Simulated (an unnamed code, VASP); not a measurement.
## Cross-check of GaP between VASP and the unnamed code

Wanted: the spread between two codes on one cell, functional and k mesh. The cell is generated by rule, not measured, and may not be a known phase. The structure shown is the end of the unnamed-code relaxation below.

Calculated with the unnamed code; plane waves, with VASP 6.6.1 beside it; r2SCAN.

The structure was built from a prototype and need not be the compound's stable phase.

## (1) Starting point

The structure is tetragonal, space group I-4m2 (No. 119). The conventional cell has a = 4.133 Å, b = 4.133 Å, c = 5.096 Å, α = 90.00°, β = 90.00°, γ = 90.00°. Ga has 4 P at 2.43 Å nearest. P has 4 Ga at 2.43 Å nearest. Farther neighbours are not listed.

Coordinates:

```cif
data_structure
_symmetry_space_group_name_H-M 'I-4m2'
_symmetry_Int_Tables_number 119
_cell_length_a 4.1330
_cell_length_b 4.1330
_cell_length_c 5.0957
_cell_angle_alpha 90.000
_cell_angle_beta 90.000
_cell_angle_gamma 90.000
_cell_volume 87.04
loop_
_atom_site_label
_atom_site_type_symbol
_atom_site_symmetry_multiplicity
_atom_site_Wyckoff_symbol
_atom_site_fract_x
_atom_site_fract_y
_atom_site_fract_z
_atom_site_occupancy
Ga1 Ga 2 a 0.00000 0.00000 0.00000 1
P1 P 2 d 0.00000 0.50000 0.75000 1
```

## (2) the unnamed code: relaxation, r2SCAN

The unnamed code runs on its default PAW (the set named soft_2) files.

This run makes the geometry at which the two programs are then compared.

input.yaml

```yaml
crystal:
  lattice:
    - [4.133, 0.0, 0.0]
    - [0.0, 4.133, 0.0]
    - [0.0, 0.0, 5.2755387427]
  atoms:
    - { symbol: Ga, position: [0.0, 0.0, 0.0] }
    - { symbol: P, position: [0.5, 0.0, 0.25] }
    - { symbol: Ga, position: [0.5, 0.5, 0.5] }
    - { symbol: P, position: [0.0, 0.5, 0.75] }
kpoints:
  mp_grid: { grid: [6, 6, 4] }
scf:
  occupations: { method: fixed }
  max_iter: 120
hamiltonian:
  xc: r2scan
output: {}
relax:
  f_tol: 0.01
  max_steps: 40
  cell: { fix: [a, b, angles] }
```

Started as:

```bash
dft run input.yaml --threads 4 --pin off --max-ram 10240MiB --backend cpu --events-out ev --progress --plain --runs-dir out
```

Numbers of over 12 decimals in the logs are rounded to 6 here.

Output:

```text
Engine: dft, aarch64-unknown-linux-gnu
Pseudopotentials: kind: paw
Pseudopotential: Ga, paw, valence charge 13, recommended cutoff 500 eV (meta_gga), Ga.paw
Pseudopotential: P, paw, valence charge 5, recommended cutoff 500 eV (meta_gga), P.paw
Functional definition: r2SCAN
  parameter k0 = 0.174
  parameter k1 = 0.065
  parameter a1 = 4.9479
  exchange = r2scan_x(k0 = k0, k1 = k1, a1 = a1)
  correlation = r2scan_c
Crystal: 4 atoms, lattice volume = 90.115 Å³
Basis set: ecut = 500 eV, 2323 PW (Γ), exchange–correlation on 128×128×160 points (64 copies of the dense FFT grid, shifted against one another)
Bands: 22, of which v1, the nominal top of the filled ones, is band 18 counted from 1 (17 counted from 0)
Symmetry: 16 space group operations
Space group: I-4m2 (ITA 119), of the structure as read, at distance tolerance 4.5e-5 Å
k-points: 30 of 144 (time reversal used)
Non-local potential: Ga, projectors of the file, l = 0: 2, l = 1: 2, l = 2: 3, l = 3: 1
Non-local potential: P, projectors of the file, l = 0: 2, l = 1: 2, l = 2: 2
PAW form: soft (Blöchl's): semilocal exchange-correlation on the pseudo side does not see the compensation charge
PAW frozen core: Ga, regenerated for the run's functional (the file was generated under x = pbe(κ = 0.804, μ = 0.219515), c = pbe(β = 0.066725))
PAW frozen core: P, regenerated for the run's functional (the file was generated under x = pbe(κ = 0.804, μ = 0.219515), c = pbe(β = 0.066725))
PAW one-centre angular grid: Ga, 590 points (default); XC on 160 Gauss nodes
PAW one-centre angular grid: P, 302 points (default); XC on 160 Gauss nodes
Initial density: superposition of atomic densities (neutral atoms: chi_scale 0, normalization atom), corrected by the library's trained network
Initial wavefunctions: pseudopotential atomic-orbital guess
Functional: x = r2scan, c = r2scan; τ floored in thin density (d = 2e-4 eV/Å³)
SCF iter   1: F=—  HF=-9100.587218 eV  |F-HF|=—  |Δ(HF+E_count)|=         —  Δρ=8.46e-3  dr2=3.47e-2  dr2_τ=9.40e-3  ethr=1.77e-3  ⟨swp⟩=4.9  Hψ=2736  notcnv=0  defer=54
preconditioner: auto → Resta (q_TF=auto, 2.341 Å⁻¹)  ε∞=3.7  [insulator: Δε(μ)=0.980 eV  Ē_g=14.318 eV  n_scr=18 (ndim 8)  ℏωp=23.5 eV  f_vac=0.021  ε∞_Penn≈3.7]
SCF iter   2: F=—  HF=-9100.595558 eV  |F-HF|=—  |Δ(HF+E_count)|=   8.34e-3  Δρ=2.19e-3  dr2=2.90e-3  dr2_τ=1.54e-4  ethr=9.65e-5  ⟨swp⟩=2.5  Hψ=1530  notcnv=0  defer=57
SCF iter   3: F=—  HF=-9100.594683 eV  |F-HF|=—  |Δ(HF+E_count)|=   8.75e-4  Δρ=1.95e-3  dr2=1.59e-3  dr2_τ=1.75e-5  ethr=8.06e-6  ⟨swp⟩=2.3  Hψ=1274  notcnv=0  defer=60
SCF iter   4: F=—  HF=-9100.594830 eV  |F-HF|=—  |Δ(HF+E_count)|=   1.47e-4  Δρ=2.99e-4  dr2=6.56e-5  dr2_τ=1.30e-6  ethr=4.43e-6  ⟨swp⟩=2.0  Hψ=720  notcnv=0  defer=60
SCF iter   5: F=—  HF=-9100.594848 eV  |F-HF|=—  |Δ(HF+E_count)|=   1.76e-5  Δρ=6.24e-5  dr2=4.30e-6  dr2_τ=2.24e-7  ethr=1.82e-7  ⟨swp⟩=2.0  Hψ=856  notcnv=0  defer=55
SCF iter   6: F=—  HF=-9100.594851 eV  |F-HF|=—  |Δ(HF+E_count)|=   3.09e-6  Δρ=8.56e-6  dr2=1.19e-7  dr2_τ=6.83e-9  ethr=1.19e-8  ⟨swp⟩=3.0  Hψ=1261  notcnv=0  defer=55
SCF iter   7: F=-9100.594851 eV  HF=-9100.594851 eV  |F-HF|=8.59e-10  |Δ(HF+E_count)|=   3.37e-8  Δρ=2.25e-6  dr2=4.63e-9  dr2_τ=7.08e-11  ethr=2.78e-10  ⟨swp⟩=4.8  Hψ=2465  notcnv=0
SCF 1 converged in 7 iterations: F = -9100.594851 eV  dr2 = 4.63e-9
  greatest PAW one-centre occupation: 0.994 electrons in one spin orbital (limit 2), on the Ga atom at site 2 (counted from 0), in its partial waves of l = 2
relax step   1: F+E_penalty+E_count = -9100.59485102 eV  Δ(F+E_penalty+E_count) = +0.000e0 eV  max|allowed force component| = 3.990e-17 eV/Å  Δτ_max = 0.0000 Å  P = -7.502 GPa  Ω = 90.115 Å³  fix = [a, b, alpha, beta, gamma]  reactions: a -9.721, b -9.721 GPa  (7 SCF iters, dr2 threshold 1.00e-7 eV, accepted)
[...]
relax step   2: F+E_penalty+E_count = -9100.62473686 eV  Δ(F+E_penalty+E_count) = -2.989e-2 eV  max|allowed force component| = 9.021e-17 eV/Å  Δτ_max = 0.0000 Å  P = -5.876 GPa  Ω = 87.369 Å³  energy of the carried Pulay correction = +6.565e-4 eV  fix = [a, b, alpha, beta, gamma]  reactions: a -8.652, b -8.652 GPa  (7 SCF iters, dr2 threshold 4.00e-7 eV, accepted)
[...]
relax step   3: F+E_penalty+E_count = -9100.62513595 eV  Δ(F+E_penalty+E_count) = -3.991e-4 eV  max|allowed force component| = 1.041e-16 eV/Å  Δτ_max = 0.0000 Å  P = -5.666 GPa  Ω = 87.043 Å³  energy of the carried Pulay correction = +7.356e-4 eV  fix = [a, b, alpha, beta, gamma]  reactions: a -8.504, b -8.504 GPa  (5 SCF iters, dr2 threshold 2.63e-7 eV, accepted)
[...]
relax step   4: F+E_penalty+E_count = -9100.62449799 eV  Δ(F+E_penalty+E_count) = +6.380e-4 eV  max|allowed force component| = 1.318e-16 eV/Å  Δτ_max = 0.0000 Å  P = -5.672 GPa  Ω = 87.043 Å³  fix = [a, b, alpha, beta, gamma]  reactions: a -8.507, b -8.507 GPa  stress off target by 1.09e-3 GPa on what of the cell is left free  SCF on the basis re-selected at this cell (its energy is not comparable with the rows above)  (6 SCF iters)
basis re-selected at this cell: Δ(F+E_penalty+E_count) = +6.380e-4 eV, ΔP = -0.005 GPa vs the last step (what re-selecting the basis moved, of the pressure what is left beyond the Pulay correction that the steps carried, after the strain that the cell walked since its last selection, with what the two solves' SCF thresholds leave and, on support functions, any second-order correction that the steps lacked; it is no m [...]
SCF converged after 6 iterations
Free energy (F): -9100.624498 eV
Harris-Foulkes:  -9100.624498 eV  (|F-HF|=9.09e-12)
Internal energy: -9100.624498 eV  (E = F + TS)
E sigma→0 (E₀):  -9100.624498 eV
Fermi energy:    6.430421 eV
--- Per-component energies (eV) ---
  E_band       = -161.144491
  E_kinetic    = 366.062450
  E_local      = -4490.956883  (includes V_loc(G=0)·N_el)
  E_nonlocal   = 921.040151
  E_hartree    = 2072.495313
  E_xc         = -239.281605
  E_vxc        = -245.893389  (∫ρ·V_xc dr)
  E_paw        = -5160.775130  (= ΣΔE_a)
  E_vpaw       = -868.280405  (= ΣTr[D̂ρ^β])
  E_aug_tail   = -0.000080  (compensation charges beyond the density's cutoff)
  E_vtau       = 11.893102  (kinetic-family band-sum trace: ∫τ·v_τ [+ j·A + Jᵃ·Aᵃ] dr)
  E_ewald      = -2567.720890
  E_core_change = -1.487824  (= ΣΔE_core)
  E_smearing   = -0.000000  (= −TS)
  E_closure    = 0.000000  (closes the sum)
  Σ components = -9100.624498   (vs F -9100.624498, Δ=0.00e0)
--- Forces (eV/Å), atoms counted from 1 ---
  atom   1  Ga    -0.00000000    -0.00000000    -0.00000000
  atom   2  P      0.00000000     0.00000000     0.00000000
  atom   3  Ga    -0.00000000    -0.00000000    -0.00000000
  atom   4  P      0.00000000     0.00000000     0.00000000
  max |Σ_I F_I| component: 8.33e-17 eV/Å
--- Stress (GPa, compression-positive) ---
       -8.507037      -0.000000       0.000000
       -0.000000      -8.507037       0.000000
        0.000000       0.000000      -0.001094
  P = ⅓ Tr σ = -5.6717 GPa (-56.717 kbar)
--- Relaxed structure (3 steps of the walk, 3 accepted, 1 SCFs on fresh bases) ---
  F+E_penalty+E_count = -9100.62449799 eV   max|allowed force component| = 1.318e-16 eV/Å   (the final SCF, on the basis selected at the relaxed cell)
  cell:  # Å, volume = 87.0432 Å³
    - [4.133, 0.0, 0]
    - [0.0, 4.133, 0]
    - [0, 0, 5.095703]
  atoms:
    - { symbol: Ga, position: [0, 0, 0] }
    - { symbol: P, position: [0.5, 0, 0.250000] }
    - { symbol: Ga, position: [0.5, 0.5, 0.500000] }
    - { symbol: P, position: [0, 0.5, 0.750000] }
```

It took 11 s on 4 threads of Arm Neoverse V2, shared host; peak memory 0.51 GiB.

Reading the cycles: dr2 is the Hartree energy of the density residual (eV), the measure of convergence; HF is the Harris–Foulkes estimate of the energy, which meets the free energy F at convergence.

## (3) VASP: single point, r2SCAN

The same cell, functional and mesh now go to VASP, with its own data sets.

Lines of VASP's logs that name or quote its potential files are left out.

INCAR

```
SYSTEM = GaP
PREC = Accurate
ENCUT = 550
EDIFF = 1E-06
NELM = 120
ISMEAR = 0
SIGMA = 0.01
LREAL = .FALSE.
ALGO = Normal
METAGGA = R2SCAN
LASPH = .TRUE.
NBANDS = 24
LORBIT = 11
LWAVE = .FALSE.
LCHARG = .FALSE.
ISIF = 2
GGA_COMPAT = .FALSE.
EFERMI = MIDGAP
LMIXTAU = .TRUE.
KPAR = 2
```

POSCAR

```
GaP
1.0
    4.1330000000      0.0000000000      0.0000000000
    0.0000000000      4.1330000000      0.0000000000
    0.0000000000      0.0000000000      5.0957030942
Ga P
2 2
Direct
    0.0000000000      0.0000000000      0.0000000000
    0.5000000000      0.5000000000      0.5000000000
    0.5000000000      0.0000000000      0.2500000000
    0.0000000000      0.5000000000      0.7500000000
```

KPOINTS

```
Automatic mesh
0
Gamma
6 6 4
0 0 0
```

Potentials, in the order of the species: Ga_d and P (PBE family, release 64).

Started as:

```bash
mpirun -np 2 vasp_std
```

Output:

```text
[banner, memory and clock lines left out]
running    2 mpi-ranks, on    1 nodes
 distrk:  each k-point on    1 cores,    2 groups
 distr:  one band on    1 cores,    1 groups

 POSCAR found type information on POSCAR GaP
 POSCAR found :  2 types and       4 ions
|                                                                             |
|               ----> ADVICE to this user running VASP <----                  |
|                                                                             |
|     You enforced a specific xc type in the INCAR file but a different       |
|     [... a line on the potential file left out ...]
|     I HOPE YOU KNOW WHAT YOU ARE DOING!                                     |
|                                                                             |

 LDA part: xc-table for (None), standard interpolation
 POSCAR, INCAR and KPOINTS ok, starting setup
 FFT: planning ... GRIDC
 FFT: planning ... GRID_SOFT
 FFT: planning ... GRID
 WAVECAR not read
 entering main loop
       N       E                     dE             d eps       ncg     rms          rms(c)
DAV:   1     0.208722455923E+03    0.20872E+03   -0.18757E+04  1496   0.229E+03
DAV:   2    -0.218542821859E+02   -0.23058E+03   -0.22415E+03  1600   0.466E+02
DAV:   3    -0.464220094759E+02   -0.24568E+02   -0.24452E+02  1704   0.122E+02
DAV:   4    -0.471739683767E+02   -0.75196E+00   -0.75109E+00  1848   0.230E+01
DAV:   5    -0.471891979189E+02   -0.15230E-01   -0.15225E-01  1808   0.290E+00    0.626E+00
DAV:   6    -0.435887353676E+02    0.36005E+01   -0.15710E+00  1992   0.194E+01    0.400E+00
DAV:   7    -0.417771456808E+02    0.18116E+01   -0.61285E-01  1536   0.717E+00    0.210E+00
DAV:   8    -0.429255654830E+02   -0.11484E+01   -0.92820E-01  1520   0.570E+00    0.721E-01
DAV:   9    -0.424051485873E+02    0.52042E+00   -0.10820E-01  1568   0.320E+00    0.558E-01
DAV:  10    -0.426280179416E+02   -0.22287E+00   -0.76529E-02  1496   0.220E+00    0.392E-01
DAV:  11    -0.425636117880E+02    0.64406E-01   -0.11569E-01  1440   0.256E+00    0.866E-02
DAV:  12    -0.425788021654E+02   -0.15190E-01   -0.83844E-03  1720   0.751E-01    0.181E-01
DAV:  13    -0.425797952616E+02   -0.99310E-03   -0.10107E-02  1480   0.736E-01    0.179E-01
DAV:  14    -0.425681344312E+02    0.11661E-01   -0.71400E-03  1552   0.814E-01    0.727E-02
DAV:  15    -0.425826241601E+02   -0.14490E-01   -0.11849E-02  1456   0.922E-01    0.134E-01
DAV:  16    -0.425826619989E+02   -0.37839E-04   -0.19739E-04  1768   0.124E-01    0.118E-01
DAV:  17    -0.425826290252E+02    0.32974E-04   -0.33134E-05  1576   0.394E-02    0.107E-01
DAV:  18    -0.425826319923E+02   -0.29671E-05   -0.18535E-05  1960   0.272E-02    0.849E-02
DAV:  19    -0.425826986047E+02   -0.66612E-04   -0.32550E-05  1488   0.420E-02    0.443E-02
DAV:  20    -0.425827085572E+02   -0.99525E-05   -0.75957E-06  1704   0.239E-02    0.251E-02
DAV:  21    -0.425827165919E+02   -0.80347E-05   -0.86544E-06  1384   0.204E-02    0.317E-03
DAV:  22    -0.425827205742E+02   -0.39823E-05   -0.76276E-06  1560   0.208E-02    0.866E-03
DAV:  23    -0.425827215695E+02   -0.99529E-06   -0.84312E-07   840   0.770E-03
   1 F= -.42582722E+02 E0= -.42582722E+02  d E =0.000000E+00
```

Parts of OUTCAR (step 3):

```text
ion  position               nearest neighbor table
   1  0.000  0.000  0.000-   3 2.43   4 2.43   4 2.43   3 2.43
   2  0.500  0.500  0.500-   3 2.43   4 2.43   3 2.43   4 2.43
   3  0.500  0.000  0.250-   1 2.43   2 2.43   2 2.43   1 2.43
   4  0.000  0.500  0.750-   1 2.43   2 2.43   1 2.43   2 2.43

  LATTYP: Found a simple tetragonal cell.
 ALAT       =     4.1330000000
 C/A-ratio  =     1.2329308237

 Subroutine GETGRP returns: Found  8 space group operations
 (whereof  8 operations were pure point group operations)

The static configuration has the point symmetry D_2d.

 Found     30 irreducible k-points:

   k-points           NKPTS =     30   k-points in BZ     NKDIM =     30   number of bands    NBANDS=     24

   dimension x,y,z NGX =    32 NGY =   32 NGZ =   40
   dimension x,y,z NGXF=    64 NGYF=   64 NGZF=   80

   ENCUT  =  550.0 eV  40.42 Ry    6.36 a.u.   7.90  7.90  9.74*2*pi/ulx,y,z

   NELECT =      36.0000    total number of electrons

 k-points in reciprocal lattice and weights: Automatic mesh
   0.00000000  0.00000000  0.00000000       0.007
   0.16666667  0.00000000  0.00000000       0.028
   0.33333333  0.00000000  0.00000000       0.028
   0.50000000  0.00000000  0.00000000       0.014
   0.16666667  0.16666667  0.00000000       0.028
   0.33333333  0.16666667  0.00000000       0.056
   0.50000000  0.16666667  0.00000000       0.028
   0.33333333  0.33333333  0.00000000       0.028
   0.50000000  0.33333333  0.00000000       0.028
[...]
0.50000000  0.33333333  0.50000000       0.028
   0.50000000  0.50000000  0.50000000       0.007

 average (electrostatic) potential at core
       1 -70.8666       2 -70.8666       3 -87.1189       4 -87.1189

 E-fermi :   4.5395

 k-point     1 :       0.0000    0.0000    0.0000
  band No.  band energies     occupation
    ...
     14       0.6632      2.00000
     15       0.6632      2.00000
     16       3.5417      2.00000
     17       3.5417      2.00000
     18       4.1623      2.00000
     19       5.0549      0.00000
     20       5.3087      0.00000
     21       5.3424      0.00000
     22       7.8488      0.00000
     23       8.1925      0.00000
    ...

 k-point     2 :       0.1667    0.0000    0.0000
  band No.  band energies     occupation
    ...
     14       0.2866      2.00000
     15       0.8438      2.00000
     16       2.0011      2.00000
     17       3.3637      2.00000
     18       3.5648      2.00000
     19       5.3570      0.00000
     20       6.3453      0.00000
     21       6.5315      0.00000
     22       8.3272      0.00000
     23       8.3870      0.00000
    ...

 k-point     3 :       0.3333    0.0000    0.0000
  band No.  band energies     occupation
    ...
     14       0.0944      2.00000
     15       0.3094      2.00000
     16       1.3532      2.00000
     17       2.2985      2.00000
     18       2.8355      2.00000
     19       5.8592      0.00000
     20       6.7198      0.00000
     21       8.9734      0.00000
     22       9.1399      0.00000
     23       9.3579      0.00000
    ...

  Total       -4.6514210     -4.6514210     -0.0539579      0.0000000      0.0000000      0.0000000
  in kB      -85.6172556    -85.6172556     -0.9931856      0.0000000      0.0000000      0.0000000
  external PRESSURE =     -57.4092322 kB  Pullay stress =       0.0000000 kB

  energy-cutoff  :      550.00
  volume of cell :       87.04
      direct lattice vectors                 reciprocal lattice vectors
     4.133000000  0.000000000  0.000000000     0.241954996  0.000000000  0.000000000
     0.000000000  4.133000000  0.000000000     0.000000000  0.241954996  0.000000000
     0.000000000  0.000000000  5.095703094     0.000000000  0.000000000  0.196243773

 POSITION                                       TOTAL-FORCE (eV/Angst)
 -----------------------------------------------------------------------------------
      0.00000      0.00000      0.00000         0.000000     -0.000000     -0.000000
      2.06650      2.06650      2.54785         0.000000      0.000000      0.000000
      2.06650      0.00000      1.27393        -0.000000      0.000000     -0.000000
      0.00000      2.06650      3.82178        -0.000000      0.000000     -0.000000
 -----------------------------------------------------------------------------------
    total drift:                                0.000000      0.000000     -0.000000

  FREE ENERGIE OF THE ION-ELECTRON SYSTEM (eV)
  ---------------------------------------------------
  free  energy   TOTEN  =       -42.5827215695 eV

  energy  without entropy=      -42.5827215695  energy(sigma->0) =      -42.58272157

 total charge
# of ion       s       p       d       tot
------------------------------------------
    1        0.827   0.755  10.002  11.584
    2        0.827   0.755  10.002  11.584
    3        1.015   1.489   0.000   2.504
    4        1.015   1.489   0.000   2.504
--------------------------------------------------
tot          3.685   4.488  20.004  28.176

[... 3 further parts left out ...]
```

The run ends at a pressure of -5.74 GPa.

## (4) Differences

Known differences besides the potentials themselves: VASP keeps PBE cores, the unnamed code makes them for the functional; fixed occupations in the unnamed code, narrow Gaussian smearing in VASP; the cutoff is 500 eV in the unnamed code and 550 eV in VASP; the unnamed code's pressure holds a Pulay correction, VASP's none. Total energies have different zeros and are not compared.

Compared:

```csv
quantity,unnamed code,VASP,difference
pressure (GPa),-5.67,-5.74,+0.07
gap on the k mesh (eV),0.747,0.754,-0.007
```

A gap on the mesh is an upper bound, since the band edges may lie between its points.

## (5) What came out

| Property | Result |
| --- | --- |
| difference in gap on the k mesh (single point, r2SCAN) | -0.0069 eV |

The difference in gap on the k mesh is -0.0069 eV (single point, r2SCAN), within the 0.08 eV picked in this series as the mark of a large difference. Such differences can come from data sets, numerical settings and the points named under the comparisons, not from the functional's error against experiment.

[Lines on the potential files, build, host, timing and source positions are cut from VASP's logs without a mark.]

[Logs are printed without paths, hosts, clocks, repeated set-up lines and the standing remarks that a program may print on its own settings, such as how far it seeks lower states.]

[Hosts, paths, dates, database ids (printed as entryN), source tags and the programs' standing remarks are cut or masked in the printed files.]

[VASP runs that did not converge can be left out without a line of their own.]
